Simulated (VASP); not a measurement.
Band gaps of GaN (wurtzite) from VASP (PAW), without and with spin-orbit coupling. Each level is at its own relaxed cell. Shifts are taken before the gaps are rounded.

The cell of the LDA run:

```xyz
4
Lattice="1.5796 -2.7360 0.0000 1.5796 2.7360 0.0000 0.0000 0.0000 5.1436" Properties=species:S:1:pos:R:3 pbc="T T T"
Ga     1.5796    -0.9120     2.5720
Ga     1.5796     0.9120     0.0003
N      1.5796    -0.9120     4.5106
N      1.5796     0.9120     1.9389
```

| level | gap without SOC (eV) | gap with SOC (eV) | shift (eV) |
|---|---|---|---|
| LDA | 2.11 | … | … |
| PBEsol | 1.91 | 1.90 | 0.00 |

Question: Fill in the missing entries.

Answer: 
- LDA, gap with SOC (eV): 2.11
- LDA, shift (eV): +0.00

Only levels that ran to the end are used. Left out are those held back, those with too coarse a band path, GW runs whose mesh misses a band edge, hybrids' fits of cells that aren't cubic and levels without matching references; a question may draw on a part of the rest.

The compound is GaN in the wurtzite structure.
